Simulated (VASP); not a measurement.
Level of theory: r2SCAN meta-GGA, VASP's PBE PAW potentials (set 64) (plane waves; VASP).

VASP input:

**KPOINTS**
```
kpoints
0
G
  8 8 5
0 0 0
```

File POSCAR:
```
MgSe
1
    4.2151927213     0.0000000000     0.0000000000
   -2.1075963606     3.6504641194     0.0000000000
    0.0000000000     0.0000000000     6.8064825901
Mg Se
2 2
Direct
  0.3333330000   0.6666670000   0.9980977504
  0.6666670000   0.3333330000   0.4980977504
  0.3333330000   0.6666670000   0.3769022496
  0.6666670000   0.3333330000   0.8769022496
```

File KPOINTS_OPT:
```
k-points along high-symmetry lines
6
Line-mode
Reciprocal
  0.000000   0.000000   0.000000 ! GAMMA
  0.500000   0.000000   0.000000 ! M

  0.500000   0.000000   0.000000 ! M
  0.333333   0.333333   0.000000 ! K

  0.333333   0.333333   0.000000 ! K
  0.000000   0.000000   0.000000 ! GAMMA

  0.000000   0.000000   0.000000 ! GAMMA
  0.000000   0.000000   0.500000 ! A

  0.000000   0.000000   0.500000 ! A
  0.500000   0.000000   0.500000 ! L

  0.500000   0.000000   0.500000 ! L
  0.333333   0.333333   0.500000 ! H

  0.333333   0.333333   0.500000 ! H
  0.000000   0.000000   0.500000 ! A

  0.500000   0.000000   0.500000 ! L
  0.500000   0.000000   0.000000 ! M

  0.333333   0.333333   0.500000 ! H
  0.333333   0.333333   0.000000 ! K
```

**INCAR**
```
SYSTEM = MgSe
PREC = Accurate
ENCUT = 400
EDIFF = 1E-7
NELM = 100
ALGO = Normal
LREAL = .FALSE.
LASPH = .TRUE.
ISMEAR = -5
METAGGA = R2SCAN
LMIXTAU = .TRUE.
LMAXMIX = 4
LWAVE = .FALSE.
LCHARG = .FALSE.
LORBIT = 11
NEDOS = 601
ISIF = 2
```

POTCAR, in this order: Mg Se (PBE.64 set). Program: vasp_std.

Output of the run:

**OUTCAR**
```
 ion  position               nearest neighbor table
   1  0.333  0.667  0.998-   4 2.57   4 2.57   4 2.57   3 2.58
   2  0.667  0.333  0.498-   3 2.57   3 2.57   3 2.57   4 2.58
   3  0.333  0.667  0.377-   2 2.57   2 2.57   2 2.57   1 2.58
   4  0.667  0.333  0.877-   1 2.57   1 2.57   1 2.57   2 2.58
  LATTYP: Found a hexagonal cell.
 ALAT       =     4.2151927213
 C/A-ratio  =     1.6147500340
 Subroutine PRICEL returns:
 Original cell was already a primitive cell.
 Subroutine GETGRP returns: Found 12 space group operations
The static configuration has the point symmetry C_3v.
 The point group associated with its full space group is C_6v.
The dynamic configuration has the point symmetry C_3v.
 Subroutine INISYM returns: Found 12 space group operations
 Subroutine IBZKPT returns following result:
 Found     30 irreducible k-points:

 Following reciprocal coordinates:
            Coordinates               Weight
  0.000000  0.000000  0.000000      1.000000
  0.125000 -0.000000  0.000000      6.000000
  0.250000 -0.000000  0.000000      6.000000
  0.375000 -0.000000  0.000000      6.000000
  0.500000 -0.000000  0.000000      3.000000
...
```

**OSZICAR**
```
       N       E                     dE             d eps       ncg     rms          rms(c)
DAV:   1     0.310738763139E+02    0.31074E+02   -0.52990E+03   720   0.881E+02
DAV:   2    -0.406027840529E+02   -0.71677E+02   -0.68086E+02  1084   0.150E+02
DAV:   3    -0.456929745992E+02   -0.50902E+01   -0.50763E+01   936   0.463E+01
DAV:   4    -0.457479156306E+02   -0.54941E-01   -0.54918E-01   872   0.589E+00
DAV:   5    -0.457486080003E+02   -0.69237E-03   -0.69233E-03   932   0.665E-01    0.475E+00
DAV:   6    -0.439516549956E+02    0.17970E+01   -0.24627E+00   736   0.888E+00    0.330E+00
DAV:   7    -0.421950578415E+02    0.17566E+01   -0.26048E-01   728   0.418E+00    0.173E+00
DAV:   8    -0.430324783493E+02   -0.83742E+00   -0.11408E+00   808   0.716E+00    0.838E-01
DAV:   9    -0.427315290657E+02    0.30095E+00   -0.17315E-01   736   0.418E+00    0.383E-01
DAV:  10    -0.429993518810E+02   -0.26782E+00   -0.13412E-01   724   0.376E+00    0.971E-02
DAV:  11    -0.428131619147E+02    0.18619E+00   -0.23070E-02   744   0.176E+00    0.166E-01
DAV:  12    -0.428124662081E+02    0.69571E-03   -0.14560E-03   876   0.390E-01    0.173E-01
DAV:  13    -0.428092777937E+02    0.31884E-02   -0.22597E-03   728   0.611E-01    0.947E-02
DAV:  14    -0.428146345856E+02   -0.53568E-02   -0.41424E-03   728   0.752E-01    0.364E-02
DAV:  15    -0.428144927496E+02    0.14184E-03   -0.24180E-04   760   0.163E-01    0.122E-02
DAV:  16    -0.428145215261E+02   -0.28777E-04   -0.15414E-05   880   0.469E-02    0.109E-02
DAV:  17    -0.428146276131E+02   -0.10609E-03   -0.15163E-05   748   0.379E-02    0.104E-02
DAV:  18    -0.428147095129E+02   -0.81900E-04   -0.54437E-05   736   0.817E-02    0.440E-03
DAV:  19    -0.428147128214E+02   -0.33085E-05   -0.13349E-06   912   0.103E-02    0.217E-03
DAV:  20    -0.428147178413E+02   -0.50199E-05   -0.24816E-07   572   0.576E-03    0.261E-03
DAV:  21    -0.428147157877E+02    0.20536E-05   -0.12176E-06   748   0.910E-03    0.368E-04
DAV:  22    -0.428147182975E+02   -0.25098E-05   -0.75235E-08   476   0.280E-03    0.343E-04
DAV:  23    -0.428147198383E+02   -0.15409E-05   -0.30307E-08   408   0.200E-03    0.192E-04
DAV:  24    -0.428147200577E+02   -0.21936E-06   -0.12598E-08   380   0.143E-03    0.126E-04
DAV:  25    -0.428147211911E+02   -0.11334E-05   -0.29073E-09   384   0.538E-04    0.398E-05
DAV:  26    -0.428147209310E+02    0.26010E-06   -0.34492E-10   380   0.167E-04    0.389E-05
DAV:  27    -0.428147210894E+02   -0.15836E-06   -0.89752E-11   384   0.111E-04    0.303E-05
DAV:  28    -0.428147211048E+02   -0.15407E-07   -0.12645E-10   384   0.146E-04
   1 F= -.42814721E+02 E0= -.42814721E+02  d E =0.000000E+00
       N       E                     dE             ncg
       N       E                     dE             ncg
```

File OUTCAR:
```
------------------------ aborting loop because EDIFF is reached ----------------------------------------
  FORCE on cell =-STRESS in cart. coord.  units (eV):
  Direction    XX          YY          ZZ          XY          YZ          ZX
  --------------------------------------------------------------------------------------
  Total        0.0070666      0.0070666     -0.0287273      0.0000000      0.0000000      0.0000000
  in kB        0.1081017      0.1081017     -0.4394574      0.0000000      0.0000000      0.0000000
  external PRESSURE =      -0.0744180 kB  Pullay stress =       0.0000000 kB
  volume of cell :      104.73
      direct lattice vectors                 reciprocal lattice vectors
     4.215192721  0.000000000  0.000000000     0.237237077  0.136968885  0.000000000
    -2.107596361  3.650464119  0.000000000     0.000000000  0.273937770  0.000000000
     0.000000000  0.000000000  6.806482590     0.000000000  0.000000000  0.146918763
 POSITION                                       TOTAL-FORCE (eV/Angst)
 -----------------------------------------------------------------------------------
     -0.00000      2.43364      6.79353        -0.000000      0.000000      0.005427
      2.10760      1.21682      3.39029        -0.000000      0.000000      0.005427
     -0.00000      2.43364      2.56538        -0.000000      0.000000     -0.005427
      2.10760      1.21682      5.96862         0.000000     -0.000000     -0.005427
 -----------------------------------------------------------------------------------
    total drift:                               -0.000746      0.000430     -0.012191
  FREE ENERGIE OF THE ION-ELECTRON SYSTEM (eV)
  ---------------------------------------------------
  free  energy   TOTEN  =       -42.8147211048 eV

  energy  without entropy=      -42.8147211048  energy(sigma->0) =      -42.81472110

 total charge

# of ion       s       p       d       tot
------------------------------------------
    1        0.154   0.133   0.031   0.318
    2        0.154   0.133   0.031   0.318
    3        1.421   2.570   0.008   3.999
    4        1.421   2.570   0.008   3.999
--------------------------------------------------
tot          3.150   5.407   0.077   8.634
```
(Selected blocks of OUTCAR.)

The structure was generated: MgSe was put into the wurtzite type (P6_3mc), which need not be its known phase. It was relaxed first.
